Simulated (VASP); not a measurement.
Level of theory: HSE06 screened hybrid, VASP's PBE PAW potentials (set 64) (plane waves; VASP 6.6.1).

Input for VASP

File POSCAR:
```
C
1.7867220
  0.0000000000   0.9999997980   0.9999997980
  0.9999997980   0.0000000000   0.9999997980
  0.9999997980   0.9999997980   0.0000000000
C
2
Cartesian
  0.0000000000   0.0000000000   0.0000000000
  0.4999998990   0.4999998990   0.4999998990
```

### INCAR
```
SYSTEM  =  C
PREC  =  Accurate; ENCUT  =  520; LREAL  =  F
LASPH  =  T; ISYM  =  3
EDIFF  =  1E-6; NELM  =  60; ALGO  =  Normal
ISMEAR  =  0; SIGMA  =  0.05
GGA  =  PE; LHFCALC  =  T; AEXX  =  0.25
HFSCREEN  =  0.2; PRECFOCK  =  Fast
ISIF  =  2
LWAVE  =  F; LCHARG  =  F
```

### KPOINTS_OPT
```
named points and PBE's band edges
10
Reciprocal
  0.000000   0.000000   0.000000 1 ! GAMMA
  0.500000   0.000000   0.500000 1 ! X
  0.500000   0.500000   0.500000 1 ! L
  0.500000   0.250000   0.750000 1 ! W
  0.375000   0.375000   0.750000 1 ! K
  0.625000   0.250000   0.625000 1 ! U
  0.035710   0.000000   0.035710 1 ! near an edge
  0.357140   0.000000   0.357140 1 ! near an edge
  0.321430   0.000000   0.321430 1 ! near an edge
  0.392860   0.000000   0.392860 1 ! near an edge
```

### KPOINTS
```
Automatic mesh
0
Gamma
10 10 10
0 0 0
```

POTCAR, in this order: C (PBE.64 set). Program: vasp_std. Read from the step before: WAVECAR.

What VASP printed:

OSZICAR:
```
       N       E                     dE             d eps       ncg     rms          rms(c)
DAV:   1    -0.210853184810E+02   -0.21085E+02   -0.29107E-01   928   0.520E+00    0.723E-01
DAV:   2    -0.210856436555E+02   -0.32517E-03   -0.14770E-03   928   0.364E-01    0.444E-01
DAV:   3    -0.210850714509E+02    0.57220E-03   -0.44682E-04   808   0.197E-01    0.240E-01
DAV:   4    -0.210849180401E+02    0.15341E-03   -0.13110E-04   792   0.110E-01    0.129E-01
DAV:   5    -0.210848757755E+02    0.42265E-04   -0.32386E-05   824   0.566E-02    0.690E-02
DAV:   6    -0.210848637748E+02    0.12001E-04   -0.75653E-06   792   0.283E-02    0.374E-02
DAV:   7    -0.210848604175E+02    0.33573E-05   -0.17055E-06   768   0.140E-02    0.209E-02
DAV:   8    -0.210848593605E+02    0.10570E-05   -0.45319E-07   392   0.770E-03    0.116E-02
DAV:   9    -0.210848590245E+02    0.33606E-06   -0.15345E-07   376   0.500E-03
   1 F= -.21084859E+02 E0= -.21084859E+02  d E =-.815297E-25
       N       E                     dE             ncg
```

**OUTCAR**
```
------------------------ aborting loop because EDIFF is reached ----------------------------------------
  FORCE on cell =-STRESS in cart. coord.  units (eV):
  Direction    XX          YY          ZZ          XY          YZ          ZX
  --------------------------------------------------------------------------------------
  Total       -0.6991280     -0.6991280     -0.6991280     -0.0000000     -0.0000000      0.0000000
  in kB      -98.1898429    -98.1898429    -98.1898429     -0.0000000     -0.0000000      0.0000000
  external PRESSURE =     -98.1898429 kB  Pullay stress =       0.0000000 kB
  volume of cell :       11.41
      direct lattice vectors                 reciprocal lattice vectors
     0.000000000  1.786721639  1.786721639    -0.279842136  0.279842136  0.279842136
     1.786721639  0.000000000  1.786721639     0.279842136 -0.279842136  0.279842136
     1.786721639  1.786721639  0.000000000     0.279842136  0.279842136 -0.279842136
 POSITION                                       TOTAL-FORCE (eV/Angst)
 -----------------------------------------------------------------------------------
      0.00000      0.00000      0.00000        -0.000000     -0.000000     -0.000000
      0.89336      0.89336      0.89336         0.000000      0.000000      0.000000
 -----------------------------------------------------------------------------------
    total drift:                               -0.000000      0.000000     -0.000000
  FREE ENERGIE OF THE ION-ELECTRON SYSTEM (eV)
  ---------------------------------------------------
  free  energy   TOTEN  =       -21.0848590245 eV

  energy  without entropy=      -21.0848590245  energy(sigma->0) =      -21.08485902

  exchange ACFDT corr.  =         0.00000000  see jH, gK, PRB 81, 115126
```
(Selected blocks of OUTCAR.)

The compound is C in the diamond structure. Its cell was relaxed first with PBE, not HSE06, which prefers a smaller cell: hence the negative pressure.
